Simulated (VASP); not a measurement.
Calculation: PBE GGA, VASP's PBE PAW potentials (set 64) (plane waves; VASP).

The input files of a VASP run:

**POSCAR**
```
BP
3.2147140
  0.0000000000   0.7071067786   0.7071067786
  0.6929646431   0.0000000000   0.7071067786
  0.6929646431   0.7071067786   0.0000000000
B P
1 1
Direct
  0.0000000000   0.0000000000   0.0000000000
  0.2500000000   0.2500000000   0.2500000000
```

**INCAR**
```
SYSTEM  =  BP
PREC  =  Accurate; ENCUT  =  600; LREAL  =  .FALSE.
LASPH  =  .TRUE.
EDIFF  =  1E-7; NELM  =  100; ALGO  =  Normal
ISMEAR  =  0; SIGMA  =  0.05
GGA  =  PE
ISIF  =  2
LWAVE  =  .FALSE.; LCHARG  =  .FALSE.
```

KPOINTS:
```
Automatic mesh
0
Gamma
10 10 10
0 0 0
```

POTCAR, in this order: B P (PBE.64 set). Program: vasp_std.

Question: What will the output report for the number of irreducible k-points (NKPTS), number of bands (NBANDS), largest plane-wave count, number of space-group operations, FFT grid (NGX, NGY, NGZ)?

Answer: 
```json
{
  "number of irreducible k-points (NKPTS)": "102",
  "number of bands (NBANDS)": "8",
  "largest_plane_wave_count": "783",
  "number_of_space_group_operations": "8",
  "FFT grid (NGX, NGY, NGZ)": "28 × 28 × 28"
}
```

The compound is BP in the zinc blende structure. This cell was strained or had an atom moved on purpose.
